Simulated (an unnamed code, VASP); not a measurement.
## MoS2: VASP beside the unnamed code

Aim: how closely do two programs agree when they are given the same cell, functional and k mesh? The cell is taken from a series of runs on this material, whose earlier steps may have relaxed, scaled, displaced or heated it; both programs get it as it stands.

Main program and level: unnamed code; plane waves, with VASP 6.6.1 beside it; PBE and PBE, spin-orbit coupling.

## (1) The starting structure

The cell holds 3 atoms: 1 Mo and 2 S. Cell: a = 3.137 Å, b = 3.173 Å, c = 29.500 Å, α = 90.0°, β = 90.0°, γ = 119.6°. Vacuum lies along c.

Structure file:

```
Mo S
1.0
     3.13677    0.00000    0.00000
    -1.56838    2.75789    0.00000
     0.00000    0.00000   29.50000
Mo S
1 2
Direct
  0.33386 0.66771 0.50000
  0.66641 0.33281 0.55325
  0.66641 0.33281 0.44675
```

## (2) VASP: single point, PBE, pair 1

A single point takes one fixed geometry, so differences don't come from the geometry; what else differs is listed under the comparison.

Lines of VASP's logs that name or quote its potential files are left out.

File INCAR:

```
SYSTEM = MoS2
PREC = Accurate
ENCUT = 400
EDIFF = 1E-06
NELM = 120
ISMEAR = -1
SIGMA = 0.02
LREAL = .FALSE.
ALGO = Normal
GGA = PE
NBANDS = 19
LASPH = .TRUE.
LORBIT = 11
LWAVE = .FALSE.
LCHARG = .FALSE.
ISIF = 2
LDIPOL = .TRUE.
IDIPOL = 3
DIPOL = 0.5 0.5 0.5
LVHAR = .TRUE.
GGA_COMPAT = .FALSE.
EFERMI = MIDGAP
NELMDL = -8
KPAR = 2
```

File POSCAR:

```
MoS2
1.0
    3.1367688225      0.0000000000      0.0000000000
   -1.5683844112      2.7578898336      0.0000000000
    0.0000000000      0.0000000000     29.5000000000
Mo S
1 2
Direct
    0.3338553623      0.6677107246      0.5000000000
    0.6664056522      0.3328113043      0.5532512344
    0.6664056522      0.3328113043      0.4467487656
```

File KPOINTS:

```
Automatic mesh
0
Gamma
9 9 1
0 0 0
```

PAW data sets: Mo_sv and S (PBE family, release 64).

Command:

```bash
$ mpirun -np 2 vasp_std
```

Numbers of over 12 decimals in the logs are rounded to 6 here.

Log:

```text
[banner, memory and clock lines left out]
running    2 mpi-ranks, on    1 nodes
 distrk:  each k-point on    1 cores,    2 groups
 distr:  one band on    1 cores,    1 groups

 POSCAR found type information on POSCAR MoS
 POSCAR found :  2 types and       3 ions
 LDA part: xc-table for (Slater+PW92), standard interpolation
 POSCAR, INCAR and KPOINTS ok, starting setup
 FFT: planning ... GRIDC
 FFT: planning ... GRID_SOFT
 FFT: planning ... GRID
 WAVECAR not read
 entering main loop
       N       E                     dE             d eps       ncg     rms          rms(c)
DAV:   1     0.133371294135E+03    0.13337E+03   -0.11855E+04  1350   0.842E+02
DAV:   2    -0.117404073496E+02   -0.14511E+03   -0.14081E+03  1352   0.200E+02
DAV:   3    -0.232044486529E+02   -0.11464E+02   -0.11426E+02  1309   0.523E+01
DAV:   4    -0.233311010179E+02   -0.12665E+00   -0.12627E+00  1212   0.634E+00
DAV:   5    -0.233340922745E+02   -0.29913E-02   -0.29909E-02  1266   0.928E-01
DAV:   6    -0.233341994008E+02   -0.10713E-03   -0.10713E-03  1263   0.157E-01
DAV:   7    -0.233342048340E+02   -0.54332E-05   -0.54331E-05  1330   0.312E-02
DAV:   8    -0.233342050636E+02   -0.22959E-06   -0.22966E-06  1204   0.599E-03    0.239E+01
DAV:   9    -0.222558709421E+02    0.10783E+01   -0.11675E+01  1017   0.207E+01    0.908E+00
DAV:  10    -0.220766618772E+02    0.17921E+00   -0.60601E+00  1037   0.139E+01    0.600E+00
DAV:  11    -0.218447958923E+02    0.23187E+00   -0.12586E+00  1058   0.677E+00    0.165E+00
DAV:  12    -0.218458927481E+02   -0.10969E-02   -0.43103E-02  1157   0.127E+00    0.904E-01
DAV:  13    -0.218409442981E+02    0.49484E-02   -0.24133E-02  1102   0.980E-01    0.155E-01
DAV:  14    -0.218405710573E+02    0.37324E-03   -0.80396E-04  1179   0.194E-01    0.641E-02
[...]
DAV:  19    -0.218407041247E+02   -0.89942E-04   -0.65436E-06  1043   0.100E-02    0.391E-03
DAV:  20    -0.218407354070E+02   -0.31282E-04   -0.55181E-07   976   0.275E-03    0.229E-03
DAV:  21    -0.218407673745E+02   -0.31968E-04   -0.23030E-06   948   0.461E-03    0.163E-03
DAV:  22    -0.218407802173E+02   -0.12843E-04   -0.33373E-07   904   0.193E-03    0.900E-04
DAV:  23    -0.218407889803E+02   -0.87630E-05   -0.29774E-07   834   0.149E-03    0.441E-04
DAV:  24    -0.218407932446E+02   -0.42643E-05   -0.10543E-07   868   0.928E-04    0.349E-04
DAV:  25    -0.218407946591E+02   -0.14145E-05   -0.23313E-08   676   0.677E-04    0.150E-04
DAV:  26    -0.218407951701E+02   -0.51101E-06   -0.72591E-09   654   0.297E-04
   1 F= -.21840795E+02 E0= -.21840795E+02  d E =-.300563E-20
```

From OUTCAR (step 2):

```text
ion  position               nearest neighbor table
   1  0.334  0.668  0.500-   2 2.40   3 2.40   2 2.40   3 2.40   2 2.42   3 2.42
   2  0.666  0.333  0.553-   1 2.40   1 2.40   1 2.42
   3  0.666  0.333  0.447-   1 2.40   1 2.40   1 2.42

  LATTYP: Found a base centered orthorhombic cell.
 ALAT       =     3.1367688225
 B/A-ratio  =     1.7584272158
 C/A-ratio  =     9.4045821255

 Subroutine GETGRP returns: Found  4 space group operations
 (whereof  4 operations were pure point group operations)

The static configuration has the point symmetry C_2v.

 Found     25 irreducible k-points:

   k-points           NKPTS =     25   k-points in BZ     NKDIM =     25   number of bands    NBANDS=     19

   dimension x,y,z NGX =    20 NGY =   24 NGZ =  192
   dimension x,y,z NGXF=    40 NGYF=   48 NGZF=  384

   ENCUT  =  400.0 eV  29.40 Ry    5.42 a.u.   5.12  5.17 48.11*2*pi/ulx,y,z

   NELECT =      26.0000    total number of electrons

 k-points in reciprocal lattice and weights: Automatic mesh
   0.00000000  0.00000000  0.00000000       0.012
   0.11111111 -0.00000000  0.00000000       0.049
   0.22222222  0.00000000  0.00000000       0.049
   0.33333333  0.00000000  0.00000000       0.049
   0.44444444  0.00000000  0.00000000       0.049
   0.00000000  0.11111111  0.00000000       0.025
   0.11111111  0.11111111  0.00000000       0.049
   0.22222222  0.11111111  0.00000000       0.049
   0.33333333  0.11111111  0.00000000       0.049
[...]
0.00000000  0.44444444  0.00000000       0.025
   0.11111111  0.44444444  0.00000000       0.025

 dipolmoment           0.000000      0.000000      0.000000 electrons x Angstroem

 average (electrostatic) potential at core
       1 -84.8036       2 -94.5085       3 -94.5085

 E-fermi :  -2.3384

 k-point     1 :       0.0000    0.0000    0.0000
  band No.  band energies     occupation
    ...
      9      -5.6912      2.00000
     10      -5.0794      2.00000
     11      -4.7099      2.00000
     12      -4.6133      2.00000
     13      -3.3108      2.00000
     14      -0.4495      0.00000
     15      -0.3604      0.00000
     16      -0.2482      0.00000
     17      -0.1119      0.00000
     18       2.1689      0.00000
    ...

 k-point     2 :       0.1111   -0.0000    0.0000
  band No.  band energies     occupation
    ...
      9      -5.7174      2.00000
     10      -5.6162      2.00000
     11      -4.9767      2.00000
     12      -4.3051      2.00000
     13      -3.3950      2.00000
     14      -0.6179      0.00000
     15      -0.5865      0.00000
     16      -0.4056      0.00000
     17      -0.1182      0.00000
     18       2.4693      0.00000
    ...

 k-point     3 :       0.2222    0.0000    0.0000
  band No.  band energies     occupation
    ...
      9      -6.5931      2.00000
     10      -5.5625      2.00000
     11      -5.1203      2.00000
     12      -4.4736      2.00000
     13      -3.8231      2.00000
     14      -1.0556      0.00000
     15      -0.7888      0.00000
     16      -0.4177      0.00000
     17       0.4637      0.00000
     18       3.1543      0.00000
    ...

  Total        1.0064501      0.1313935     -0.1639193      0.0000000      0.0000000      0.0000000
  in kB        6.3186075      0.8249030     -1.0291036      0.0000000      0.0000000      0.0000000
  external PRESSURE =       2.0381356 kB  Pullay stress =       0.0000000 kB

  energy-cutoff  :      400.00
  volume of cell :      255.20
      direct lattice vectors                 reciprocal lattice vectors
     3.136768823  0.000000000  0.000000000     0.318799394  0.181298032  0.000000000
    -1.568384411  2.757889834  0.000000000     0.000000000  0.362596065  0.000000000
     0.000000000  0.000000000 29.500000000     0.000000000  0.000000000  0.033898305

 POSITION                                       TOTAL-FORCE (eV/Angst)
 -----------------------------------------------------------------------------------
      0.00000      1.84147     14.75000         0.000000      0.004551      0.000000
      1.56838      0.91786     16.32091        -0.000000     -0.002276     -0.012580
      1.56838      0.91786     13.17909        -0.000000     -0.002276      0.012580
 -----------------------------------------------------------------------------------
    total drift:                               -0.000002     -0.000475      0.000000

  FREE ENERGIE OF THE ION-ELECTRON SYSTEM (eV)
  ---------------------------------------------------
  free  energy   TOTEN  =       -21.8407951701 eV

  energy  without entropy=      -21.8407951701  energy(sigma->0) =      -21.84079517

 vacuum level on the upper side and lower side of the slab         2.671         2.671

 total charge
# of ion       s       p       d       tot
------------------------------------------
    1        2.291   6.222   3.943  12.456
    2        1.364   2.339   0.000   3.702
    3        1.364   2.339   0.000   3.702
--------------------------------------------------
tot          5.018  10.899   3.943  19.860

[... 3 further parts left out ...]
```

## (3) the unnamed code: single point, PBE, pair 1

The unnamed code runs on its default PAW (the set named soft_2) files.

The same cell, functional, mesh and smearing now go to the unnamed code, which takes its cutoff from its data sets.

File input.yaml:

```yaml
crystal:
  lattice:
    - [3.1367688225, 0.0, 0.0]
    - [-1.5683844112, 2.7578898336, 0.0]
    - [0.0, 0.0, 29.5]
  atoms:
    - { symbol: Mo, position: [0.3338553623, 0.6677107246, 0.5] }
    - { symbol: S, position: [0.6664056522, 0.3328113043, 0.5532512344] }
    - { symbol: S, position: [0.6664056522, 0.3328113043, 0.4467487656] }
  periodic: [true, true, false]
kpoints:
  mp_grid: { grid: [9, 9, 1] }
  band_path:
    path: [[0.0, 0.0, 0.0], [0.5, 0.0, 0.0], [0.3333333333, 0.3333333333, 0.0]]
    npoints: 1
hamiltonian:
  xc: pbe
scf:
  occupations: { method: fermi_dirac, width: 0.02 }
  n_extra_bands: 5
output:
  eigenvalues: true
  forces: true
  stress: true
```

Command:

```bash
$ dft run input.yaml --threads 3 --pin off --max-ram 92160MiB --backend cuda --devices 1 --max-vram 13GiB --events-out ev --progress --plain --runs-dir out
```

Log:

```text
scf.n_extra_bands = 5 over 13 filled bands (N_el = 26.0): the run solves 18 bands
GPUs: using 1 of 1 available (devices: 1).
Engine: dft, x86_64-unknown-linux-gnu
Pseudopotentials: kind: paw
Pseudopotential: Mo, paw, valence charge 14, recommended cutoff 420 eV (normal), Mo.paw
Pseudopotential: S, paw, valence charge 6, recommended cutoff 420 eV (normal), S.paw
Functional definition: PBE
  parameter kappa = 0.804
  parameter beta = 0.066725
  exchange = pbe_x(kappa = kappa, mu = beta*pi^2/3)
  correlation = pbe_c(beta = beta)
device memory: the entry about to start is reckoned to put 2.0 GiB on a device that reports 47.5 GiB free (of which the cap on the GPU budget leaves the run 13.0 GiB)
GPU FFT provider: cuFFT
GPU libraries: cuBLAS 13.8.2, cuFFT 12.4.0, cuSOLVER 12.3.4
Crystal: 3 atoms, lattice volume = 255.200 Å³
Basis set: ecut = 420 eV, 4979 PW (Γ), exchange–correlation on 48×48×400 points (8 copies of the dense FFT grid, shifted against one another)
Bands: 18, of which v1, the nominal top of the filled ones, is band 13 counted from 1 (12 counted from 0)
Symmetry: 4 space group operations
Space group: Amm2 (ITA 38), of the structure as read, at distance tolerance 6.3e-5 Å
k-points: 25 of 81 (time reversal used)
Non-local potential: Mo, projectors of the file, l = 0: 3, l = 1: 2, l = 2: 2, l = 3: 1
Non-local potential: S, projectors of the file, l = 0: 2, l = 1: 2, l = 2: 2
PAW form: soft (Blöchl's): semilocal exchange-correlation on the pseudo side does not see the compensation charge
PAW one-centre angular grid: Mo, 590 points (default); XC on 64 Gauss nodes
PAW one-centre angular grid: S, 110 points (default); XC on 64 Gauss nodes
Initial density: superposition of atomic densities (neutral atoms: chi_scale 0, normalization atom), corrected by the library's trained network
Initial wavefunctions: pseudopotential atomic-orbital guess
GPU buffer pool allocated for 115200 grid points (all kernels)
GPU transforms: local potential and band sums: pruned to the plane-wave sphere, on 24×24×200
Functional: x = pbe(κ = 0.804, μ = 0.219515), c = pbe(β = 0.066725)
SCF iter   1: F=—  HF=-6762.797977 eV  |F-HF|=—  |Δ(HF+E_count)|=         —  Δρ=2.52e-3  dr2=5.53e-3  ethr=1.77e-3  ⟨swp⟩=16.9  Hψ=4752  notcnv=0
preconditioner: auto → none  [insulator: Δε(μ)=1.762 eV  Ē_g=8.820 eV  σ=0.020 eV  W_gap=1.00  n_scr=16 (ndim 8)  ℏωp=9.9 eV  f_vac=0.761  D(μ)=0.00/eV (n_scr^D=0)  ε∞_Penn≈2.3]
SCF iter   2: F=—  HF=-6762.805765 eV  |F-HF|=—  |Δ(HF+E_count)|=   7.79e-3  Δρ=1.66e-3  dr2=9.92e-3  ethr=2.13e-5  ⟨swp⟩=4.4  Hψ=1562  notcnv=0  defer=25
SCF iter   3: F=—  HF=-6762.807187 eV  |F-HF|=—  |Δ(HF+E_count)|=   1.42e-3  Δρ=1.39e-3  dr2=9.44e-3  ethr=2.13e-5  ⟨swp⟩=3.6  Hψ=991  notcnv=0  defer=25
SCF iter   4: F=—  HF=-6762.806748 eV  |F-HF|=—  |Δ(HF+E_count)|=   4.40e-4  Δρ=6.85e-4  dr2=6.80e-4  ethr=2.13e-5  ⟨swp⟩=2.4  Hψ=636  notcnv=0  defer=25
SCF iter   5: F=—  HF=-6762.807463 eV  |F-HF|=—  |Δ(HF+E_count)|=   7.15e-4  Δρ=1.19e-4  dr2=1.29e-4  ethr=2.61e-6  ⟨swp⟩=3.5  Hψ=949  notcnv=0  defer=25
SCF iter   6: F=—  HF=-6762.807454 eV  |F-HF|=—  |Δ(HF+E_count)|=   9.38e-6  Δρ=7.05e-5  dr2=4.42e-5  ethr=4.97e-7  ⟨swp⟩=2.0  Hψ=595  notcnv=0  defer=25
SCF iter   7: F=—  HF=-6762.807444 eV  |F-HF|=—  |Δ(HF+E_count)|=   9.51e-6  Δρ=7.55e-6  dr2=1.93e-7  ethr=1.70e-7  ⟨swp⟩=2.8  Hψ=736  notcnv=0  defer=25
SCF iter   8: F=-6762.807445 eV  HF=-6762.807445 eV  |F-HF|=9.15e-9  |Δ(HF+E_count)|=   2.02e-7  Δρ=2.31e-6  dr2=7.88e-9  ethr=3.85e-10  ⟨swp⟩=18.9  Hψ=3352  notcnv=0
SCF 1 converged in 8 iterations: F = -6762.807445 eV  dr2 = 7.88e-9
  greatest PAW one-centre occupation: 0.998 electrons in one spin orbital (limit 2), on the Mo atom at site 0 (counted from 0), in its partial waves of l = 0
device memory: the entry about to start is reckoned to put 1.9 GiB on a device that reports 54.6 GiB free (of which the cap on the GPU budget leaves the run 13.0 GiB)
NSCF: frozen V_eff on 3 k-points
SCF converged after 8 iterations
Free energy (F): -6762.807445 eV
Harris-Foulkes:  -6762.807445 eV  (|F-HF|=9.15e-9)
Internal energy: -6762.807445 eV  (E = F + TS)
E sigma→0 (E₀):  -6762.807445 eV
Fermi energy:    -5.038717 eV
--- Per-component energies (eV) ---
  E_band       = -575.622009
  E_kinetic    = 655.701380
  E_local      = -43798.701083  (includes V_loc(G=0)·N_el)
  E_nonlocal   = 199.106281
  E_hartree    = 21463.174697
  E_xc         = -378.343525
  E_vxc        = -404.761413  (∫ρ·V_xc dr)
  E_paw        = -4401.514992  (= ΣΔE_a)
  E_vpaw       = -153.323100  (= ΣTr[D̂ρ^β])
  E_aug_tail   = 0.000041  (compensation charges beyond the density's cutoff)
  E_ewald      = 19497.769757
  E_smearing   = -0.000000  (= −TS)
  E_closure    = 0.000000  (closes the sum)
  Σ components = -6762.807445   (vs F -6762.807445, Δ=0.00e0)
--- Forces (eV/Å), atoms counted from 1 ---
  atom   1  Mo     0.00000000     0.00508198    -0.00000000
  atom   2  S     -0.00000000    -0.00254732    -0.00390030
  atom   3  S     -0.00000000    -0.00254732     0.00390030
  max |Σ_I F_I| component: 1.27e-5 eV/Å
--- 2D stress c σ (N/m, compression-positive) ---
        2.099757      -0.000000       0.000000
       -0.000000       0.479400       0.000000
        0.000000       0.000000       0.000000
  P = ½ c Tr σ = 1.2896 N/m
--- Band table (eV; the first three rows and the last of 25) ---
  k-point 0: bands = [... 9 lower, -7.7696, -7.4082, -7.3119, -6.0012, -3.1462, -3.0571, -2.9433, -2.8069, ... 1 higher]
  k-point 1: bands = [... 9 lower, -8.2023, -7.5829, -7.0405, -6.0991, -3.3971, -3.3160, -3.0012, -2.7625, ... 1 higher]
  k-point 2: bands = [... 9 lower, -8.1368, -7.7068, -7.1875, -6.5579, -3.8001, -3.3793, -3.1170, -2.1947, ... 1 higher]
  k-point 24: bands = [... 9 lower, -9.2888, -8.3966, -7.3232, -6.6411, -3.7881, -3.1411, -2.9480, -1.3768, ... 1 higher]
```

Elapsed: 6.1 s, on 1 × NVIDIA H100 80GB HBM3 (shared by up to 6 runs) with 3 threads of AMD EPYC 7R13 (Zen 3), shared host; peak memory 0.96 GiB.

In the SCF lines HF is the Harris–Foulkes energy and dr2 the Hartree energy of the density residual, in eV; the loop may stop once dr2 is under the threshold and the program's other checks hold. Hψ counts applications of the Hamiltonian.

## (4) Comparison

Known differences besides the potentials themselves: the unnamed code cuts the interaction across the vacuum, VASP repeats the sheet with a dipole correction (LDIPOL); the cutoff is 420 eV in the unnamed code and 400 eV in VASP. Total energies have different zeros and are not compared.

The two programs side by side:

```
              quantity  unnamed  VASP  difference
gap on the k mesh (eV)   1.761  1.765      -0.004
```

The largest component of a force difference here is 9 meV/Å. A gap on the mesh is an upper bound, since the band edges may lie between its points. Where the cell holds vacuum, a pressure given here is an average over it and none of the material.

## (5) the unnamed code: single point, PBE, pair 2

A single point takes one fixed geometry, so differences don't come from the geometry; what else differs is listed under the comparison.

The cell is taken from a series of runs on this material, whose earlier steps may have relaxed, scaled, displaced or heated it; both programs get it as it stands.

input.yaml, the sections that differ from step 3:

```yaml
crystal:
  lattice:
    - [3.1845368756, 0.0, 0.0]
    - [-1.5922684378, 2.7716792827, 0.0]
    - [0.0, 0.0, 29.5]
  atoms:
    - { symbol: Mo, position: [0.3335037996, 0.6670075992, 0.5] }
    - { symbol: S, position: [0.6665814335, 0.333162867, 0.5528922694] }
    - { symbol: S, position: [0.6665814335, 0.333162867, 0.4471077306] }
  periodic: [true, true, false]
# kpoints, hamiltonian, scf, output: as in step 3
```

Log:

```text
[...]
GPUs: using 1 of 1 available (devices: 1).
[...]
GPU FFT provider: cuFFT
GPU libraries: cuBLAS 13.8.2, cuFFT 12.4.0, cuSOLVER 12.3.4
Crystal: 3 atoms, lattice volume = 260.382 Å³
Basis set: ecut = 420 eV, 5151 PW (Γ), exchange–correlation on 48×48×400 points (8 copies of the dense FFT grid, shifted against one another)
[...]
k-point 0: bands = [... 9 lower, -7.6876, -7.4843, -7.4544, -5.9229, -3.2275, -3.1993, -2.9816, -2.9386, ... 1 higher]
  k-point 1: bands = [... 9 lower, -8.3595, -7.7226, -7.0449, -6.0335, -3.4041, -3.4032, -3.1310, -2.9025, ... 1 higher]
  k-point 2: bands = [... 9 lower, -8.2711, -7.8769, -7.1585, -6.5106, -3.7814, -3.5068, -3.2140, -2.3261, ... 1 higher]
  k-point 24: bands = [... 9 lower, -9.2354, -8.4422, -7.3247, -6.6583, -3.7993, -3.3656, -2.9754, -1.4868, ... 1 higher]
[key lines of the parts left out:]
SCF converged after 8 iterations
Free energy (F): -6762.815068 eV
Fermi energy:    -5.128700 eV
P = ½ c Tr σ = -0.4062 N/m
```

Run time: 11 s. Hardware: 1 × NVIDIA H100 80GB HBM3 (shared by up to 6 runs) with 3 threads of AMD EPYC 7R13 (Zen 3), shared host; peak memory 0.96 GiB.

## (6) VASP: single point, PBE, pair 2

The same cell, functional, mesh and smearing now go to VASP, with its own data sets.

INCAR is that of step 2.

File POSCAR:

```
MoS2
1.0
    3.1845368756      0.0000000000      0.0000000000
   -1.5922684378      2.7716792827      0.0000000000
    0.0000000000      0.0000000000     29.5000000000
Mo S
1 2
Direct
    0.3335037996      0.6670075992      0.5000000000
    0.6665814335      0.3331628670      0.5528922694
    0.6665814335      0.3331628670      0.4471077306
```

KPOINTS is that of step 2.

Command:

```bash
$ mpirun -np 2 vasp_std
```

Log:

```text
[... set-up lines as in an earlier step ...]
 entering main loop
       N       E                     dE             d eps       ncg     rms          rms(c)
DAV:   1     0.135786658821E+03    0.13579E+03   -0.11844E+04  1342   0.841E+02
DAV:   2    -0.111541910967E+02   -0.14694E+03   -0.14330E+03  1311   0.201E+02
DAV:   3    -0.232334176480E+02   -0.12079E+02   -0.12024E+02  1360   0.536E+01
DAV:   4    -0.233836493227E+02   -0.15023E+00   -0.14968E+00  1256   0.655E+00
[...]
DAV:  23    -0.218484711373E+02   -0.99606E-05   -0.34751E-07   817   0.167E-03    0.431E-04
DAV:  24    -0.218484760363E+02   -0.48990E-05   -0.15299E-07   883   0.961E-04    0.319E-04
DAV:  25    -0.218484770143E+02   -0.97797E-06   -0.10042E-08   679   0.426E-04
   1 F= -.21848477E+02 E0= -.21848477E+02  d E =-.129602E-18
```

From OUTCAR (step 6):

```text
  Total       -0.2147191     -0.4844696     -0.1607382      0.0000000      0.0000000      0.0000000
  in kB       -1.3212041     -2.9810262     -0.9890502      0.0000000      0.0000000      0.0000000
  external PRESSURE =      -1.7637602 kB  Pullay stress =       0.0000000 kB

 POSITION                                       TOTAL-FORCE (eV/Angst)
 -----------------------------------------------------------------------------------
      0.00000      1.84873     14.75000        -0.000000      0.001385      0.000000
      1.59227      0.92342     16.31032         0.000000     -0.000693     -0.011955
      1.59227      0.92342     13.18968         0.000000     -0.000693      0.011955
 -----------------------------------------------------------------------------------
    total drift:                               -0.000000      0.000063      0.000000

  FREE ENERGIE OF THE ION-ELECTRON SYSTEM (eV)
  ---------------------------------------------------
  free  energy   TOTEN  =       -21.8484770143 eV

  energy  without entropy=      -21.8484770143  energy(sigma->0) =      -21.84847701

[... 1 part as in an earlier step ...]

[... 2 further parts left out ...]
[key lines of the parts left out:]
E-fermi :  -2.4716
```

(Part 1 of 2 ends here.)

[Lines on the potential files, build, host, timing and source positions are cut from VASP's logs without a mark.]

[Logs are printed without paths, hosts, clocks, repeated set-up lines and the standing remarks that a program may print on its own settings, such as how far it seeks lower states.]

[Hosts, paths, dates, database ids (printed as entryN), source tags and the programs' standing remarks are cut or masked in the printed files.]

[VASP runs that did not converge can be left out without a line of their own.]
